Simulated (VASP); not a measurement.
Calculation: LDA (Ceperley-Alder, Perdew-Zunger) with spin-orbit coupling, VASP's LDA PAW potentials (set 64) (plane waves; VASP 6.6.1).

A VASP calculation is set up with these files.

File POSCAR:
```
HfN
1
    3.0968128176     0.0000000000     0.0000000000
   -1.5484064088     2.6819188861     0.0000000000
    0.0000000000     0.0000000000     5.3485846797
Hf N
2 2
Direct
  0.6666670000   0.3333330000   0.7500000000
  0.3333330000   0.6666670000   0.2500000000
  0.0000000000   0.0000000000   0.0000000000
  0.0000000000   0.0000000000   0.5000000000
```

**KPOINTS_OPT**
```
k-points along high-symmetry lines
5
Line-mode
Reciprocal
  0.000000   0.000000   0.000000 ! GAMMA
  0.500000   0.000000   0.000000 ! M

  0.500000   0.000000   0.000000 ! M
  0.333333   0.333333   0.000000 ! K

  0.333333   0.333333   0.000000 ! K
  0.000000   0.000000   0.000000 ! GAMMA

  0.000000   0.000000   0.000000 ! GAMMA
  0.000000   0.000000   0.500000 ! A

  0.000000   0.000000   0.500000 ! A
  0.500000   0.000000   0.500000 ! L

  0.500000   0.000000   0.500000 ! L
  0.333333   0.333333   0.500000 ! H

  0.333333   0.333333   0.500000 ! H
  0.000000   0.000000   0.500000 ! A

  0.500000   0.000000   0.500000 ! L
  0.500000   0.000000   0.000000 ! M

  0.333333   0.333333   0.500000 ! H
  0.333333   0.333333   0.000000 ! K
```

### INCAR
```
SYSTEM=HfN
PREC=Accurate; ENCUT=520; LREAL=.False.
LASPH=.True.
EDIFF=1E-6; NELM=100; ALGO=Normal
LMAXMIX=6
ISMEAR=0; SIGMA=0.05
GGA_COMPAT=.False.
MAGMOM=0 0 0 0 0 0 0 0 0 0 0 0
LSORBIT=.True.
LWAVE=.False.; LCHARG=.False.
```

### KPOINTS
```
Automatic mesh
0
Gamma
10 10 5
0 0 0
```

POTCAR, in this order: Hf_pv N (LDA.64 set). Program: vasp_ncl.

What VASP printed:

OUTCAR:
```
 ion  position               nearest neighbor table
   1  0.667  0.333  0.750-   3 2.23   4 2.23   3 2.23   4 2.23   3 2.23   4 2.23   2 3.22   2 3.22
                             2 3.22   2 3.22   2 3.22   2 3.22
   2  0.333  0.667  0.250-   3 2.23   4 2.23   3 2.23   4 2.23   3 2.23   4 2.23   1 3.22   1 3.22
                             1 3.22   1 3.22   1 3.22   1 3.22
   3  0.000  0.000  0.000-   1 2.23   2 2.23   1 2.23   2 2.23   1 2.23   2 2.23
   4  0.000  0.000  0.500-   1 2.23   2 2.23   1 2.23   2 2.23   1 2.23   2 2.23
  LATTYP: Found a hexagonal cell.
 ALAT       =     3.0968128176
 C/A-ratio  =     1.7271255948
 Subroutine PRICEL returns:
 Original cell was already a primitive cell.
 Subroutine GETGRP returns: Found 24 space group operations
The static configuration has the point symmetry D_3d.
 The point group associated with its full space group is D_6h.
The dynamic configuration has the point symmetry D_3d.
The overall configuration has the point symmetry D_3d.
 Subroutine INISYM returns: Found 24 space group operations
 Subroutine IBZKPT returns following result:
 Found     42 irreducible k-points:

 Following reciprocal coordinates:
            Coordinates               Weight
  0.000000  0.000000  0.000000      1.000000
  0.100000  0.000000  0.000000      6.000000
...
```

OSZICAR:
```
       N       E                     dE             d eps       ncg     rms          rms(c)
DAV:   1     0.146680143429E+03    0.14668E+03   -0.16811E+04  3192   0.159E+03
DAV:   2    -0.451713740292E+02   -0.19185E+03   -0.18513E+03  3928   0.389E+02
DAV:   3    -0.549221327000E+02   -0.97508E+01   -0.96623E+01  3964   0.698E+01
DAV:   4    -0.550453258422E+02   -0.12319E+00   -0.12206E+00  4008   0.779E+00
DAV:   5    -0.550467343429E+02   -0.14085E-02   -0.14054E-02  3980   0.725E-01    0.900E+01
DAV:   6    -0.491454064996E+02    0.59013E+01   -0.34728E+01  3570   0.331E+01    0.685E+01
DAV:   7    -0.489859671996E+02    0.15944E+00   -0.23367E+00  3688   0.108E+01    0.315E+01
DAV:   8    -0.489741809970E+02    0.11786E-01   -0.11484E-01  3830   0.277E+00    0.973E+00
DAV:   9    -0.489505457223E+02    0.23635E-01   -0.11468E-01  3752   0.180E+00    0.130E+00
DAV:  10    -0.489483448835E+02    0.22008E-02   -0.64954E-03  3722   0.685E-01    0.464E-01
DAV:  11    -0.489483823938E+02   -0.37510E-04   -0.66165E-04  4016   0.191E-01    0.770E-02
DAV:  12    -0.489483790241E+02    0.33697E-05   -0.79304E-06  3998   0.231E-02    0.374E-02
DAV:  13    -0.489483769616E+02    0.20625E-05   -0.10765E-05  3784   0.242E-02    0.481E-02
DAV:  14    -0.489483764318E+02    0.52986E-06   -0.22988E-06  3196   0.986E-03
   1 F= -.48948376E+02 E0= -.48946966E+02  d E =-.282115E-02  mag=     0.0000     0.0000     0.0000
       N       E                     dE             ncg
       N       E                     dE             ncg
```

File OUTCAR:
```
------------------------ aborting loop because EDIFF is reached ----------------------------------------
  FORCE on cell =-STRESS in cart. coord.  units (eV):
  Direction    XX          YY          ZZ          XY          YZ          ZX
  --------------------------------------------------------------------------------------
  Total        0.0518777      0.0518778      0.0232728      0.0000000      0.0000000      0.0000000
  in kB        1.8710794      1.8710798      0.8393804      0.0000000      0.0000000      0.0000000
  external PRESSURE =       1.5271799 kB  Pullay stress =       0.0000000 kB
  volume of cell :       44.42
      direct lattice vectors                 reciprocal lattice vectors
     3.096812818  0.000000000  0.000000000     0.322912639  0.186433677  0.000000000
    -1.548406409  2.681918886  0.000000000     0.000000000  0.372867354  0.000000000
     0.000000000  0.000000000  5.348584680     0.000000000  0.000000000  0.186965349
 POSITION                                       TOTAL-FORCE (eV/Angst)
 -----------------------------------------------------------------------------------
      1.54841      0.89397      4.01144         0.000000     -0.000000      0.000000
     -0.00000      1.78795      1.33715        -0.000000      0.000000      0.000000
      0.00000      0.00000      0.00000         0.000000      0.000000      0.000000
      0.00000      0.00000      2.67429        -0.000000      0.000000      0.000000
 -----------------------------------------------------------------------------------
    total drift:                               -0.000643      0.000371     -0.000360
  FREE ENERGIE OF THE ION-ELECTRON SYSTEM (eV)
  ---------------------------------------------------
  free  energy   TOTEN  =       -48.9483764318 eV

  energy  without entropy=      -48.9455552790  energy(sigma->0) =      -48.94696586

 Ion:    1  E_soc:     -1.3396270

 Ion:    2  E_soc:     -1.3396270

 Ion:    3  E_soc:     -0.0004576

 Ion:    4  E_soc:     -0.0004576
```
(Selected blocks of OUTCAR.)

The structure comes from a computed database's HfN entry (P6_3/mmc); how it stands against other phases isn't given here. It was relaxed first.
